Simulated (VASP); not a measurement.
Level of theory: PBEsol GGA, VASP's PBE PAW potentials (set 64) (plane waves; VASP).

VASP input:

**POSCAR**
```
ZrN
1
    0.0000000000     2.2770606005     2.2770606005
    2.2770606005     0.0000000000     2.2770606005
    2.2770606005     2.2770606005     0.0000000000
Zr N
1 1
Direct
  0.0000000000   0.0000000000   0.0000000000
  0.5000000000   0.5000000000   0.5000000000
```

### KPOINTS
```
k-points along high-symmetry lines
15
Line-mode
Reciprocal
  0.000000   0.000000   0.000000 ! GAMMA
  0.500000   0.000000   0.500000 ! X

  0.500000   0.000000   0.500000 ! X
  0.625000   0.250000   0.625000 ! U

  0.375000   0.375000   0.750000 ! K
  0.000000   0.000000   0.000000 ! GAMMA

  0.000000   0.000000   0.000000 ! GAMMA
  0.500000   0.500000   0.500000 ! L

  0.500000   0.500000   0.500000 ! L
  0.500000   0.250000   0.750000 ! W

  0.500000   0.250000   0.750000 ! W
  0.500000   0.000000   0.500000 ! X
```

INCAR:
```
ALGO = Normal
EDIFF = 1E-7
ENCUT = 520
GGA = PS
ICHARG = 11
ISMEAR = 0
LASPH = .TRUE.
LCHARG = .FALSE.
LMAXMIX = 4
LORBIT = 11
LREAL = .FALSE.
LWAVE = .FALSE.
NELM = 100
PREC = Accurate
SIGMA = 0.05
SYSTEM = ZrN
```

POTCAR, in this order: Zr_sv N (PBE.64 set). Program: vasp_std. Read from the step before: CHGCAR.

The resulting files:

**OUTCAR**
```
 ion  position               nearest neighbor table
   1  0.000  0.000  0.000-   2 2.28   2 2.28   2 2.28   2 2.28   2 2.28   2 2.28
   2  0.500  0.500  0.500-   1 2.28   1 2.28   1 2.28   1 2.28   1 2.28   1 2.28
  LATTYP: Found a face centered cubic cell.
 ALAT       =     4.5541212010
 Subroutine PRICEL returns:
 Original cell was already a primitive cell.
 Subroutine GETGRP returns: Found 48 space group operations
The static configuration has the point symmetry O_h .
The dynamic configuration has the point symmetry O_h .
 Subroutine INISYM returns: Found 48 space group operations
   k-points           NKPTS =     90   k-points in BZ     NKDIM =     90   number of bands    NBANDS=     12
   number of dos      NEDOS =    301   number of ions     NIONS =      2
   total plane-waves  NPLWV =  13824
   dimension x,y,z NGX =    24 NGY =   24 NGZ =   24
   dimension x,y,z NGXF=    48 NGYF=   48 NGZF=   48
   ions per type =               1   1
   PREC   = accura    normal or accurate (medium, high low for compatibility)
   ISTART =      0    job   : 0-new  1-cont  2-samecut
   ICHARG =     11    charge: 1-file 2-atom 10-const
   ISPIN  =      1    spin polarized calculation?
   LNONCOLLINEAR =      F non collinear calculations
   LSORBIT =      F    spin-orbit coupling
   INIWAV =      1    electr: 0-lowe 1-rand  2-diag
   ENCUT  =  520.0 eV  38.22 Ry    6.18 a.u.   5.99  5.99  5.99*2*pi/ulx,y,z
...
```

OSZICAR:
```
       N       E                     dE             d eps       ncg     rms          rms(c)
DAV:   1     0.128017545896E+03    0.12802E+03   -0.97476E+03  2168   0.141E+03
DAV:   2    -0.127073985325E+02   -0.14072E+03   -0.13475E+03  2516   0.370E+02
DAV:   3    -0.192358840539E+02   -0.65285E+01   -0.64272E+01  3328   0.719E+01
DAV:   4    -0.194051078681E+02   -0.16922E+00   -0.16835E+00  2760   0.104E+01
DAV:   5    -0.194087637443E+02   -0.36559E-02   -0.36525E-02  3072   0.130E+00
DAV:   6    -0.194088305363E+02   -0.66792E-04   -0.66792E-04  2804   0.137E-01
DAV:   7    -0.194088315836E+02   -0.10472E-05   -0.10478E-05  3024   0.135E-02
DAV:   8    -0.194088316005E+02   -0.16941E-07   -0.16946E-07  1876   0.139E-03
   1 F= -.19408832E+02 E0= -.19406901E+02  d E =-.386155E-02
```

OUTCAR:
```
 val. band max:       11.6400085441   @ k =   0.5000   0.1786   0.6786

 cond. band min:      11.6527948127   @ k =   0.0000   0.0000   0.0000



 k-point     1 :       0.0000    0.0000    0.0000
  band No.  band energies     occupation
      1     -37.3144      2.00000
      2     -14.9418      2.00000
      3     -14.9418      2.00000
      4     -14.9418      2.00000
      5      -4.2085      2.00000
      6       9.4210      2.00000
      7       9.4210      2.00000
      8       9.4210      2.00000
      9      11.6528      0.87902
     10      11.6528      0.87902
     11      11.6528      0.87902
     12      13.6987      0.00000

 k-point     2 :       0.0357    0.0000    0.0357
  band No.  band energies     occupation
      1     -37.3118      2.00000
      2     -14.9594      2.00000
      3     -14.9468      2.00000
      4     -14.9468      2.00000
      5      -4.1712      2.00000
      6       9.1623      2.00000
      7       9.3610      2.00000
      8       9.3610      2.00000
      9      11.5886      1.90377
     10      11.7746      0.00032
     11      11.7746      0.00032
     12      13.7178      0.00000

 k-point     3 :       0.0714    0.0000    0.0714
  band No.  band energies     occupation
      1     -37.3042      2.00000
      2     -15.0103      2.00000
      3     -14.9615      2.00000
      4     -14.9615      2.00000
      5      -4.0644      2.00000
      6       8.5547      2.00000
      7       9.2165      2.00000
      8       9.2165      2.00000
      9      11.4068      2.00000
     10      12.1020      0.00000
     11      12.1020      0.00000
     12      13.7747      0.00000

 k-point     4 :       0.1071    0.0000    0.1071
  band No.  band energies     occupation
      1     -37.2919      2.00000
      2     -15.0893      2.00000
      3     -14.9850      2.00000
      4     -14.9850      2.00000
      5      -3.9036      2.00000
      6       7.8430      2.00000
      7       9.0484      2.00000
...
```

The density is held fixed in this step, so its total energy and stress have no physical meaning.

The compound is ZrN in the rock salt structure. It was relaxed first. The electron count is odd and the run is not spin-polarised, which forces a metal.
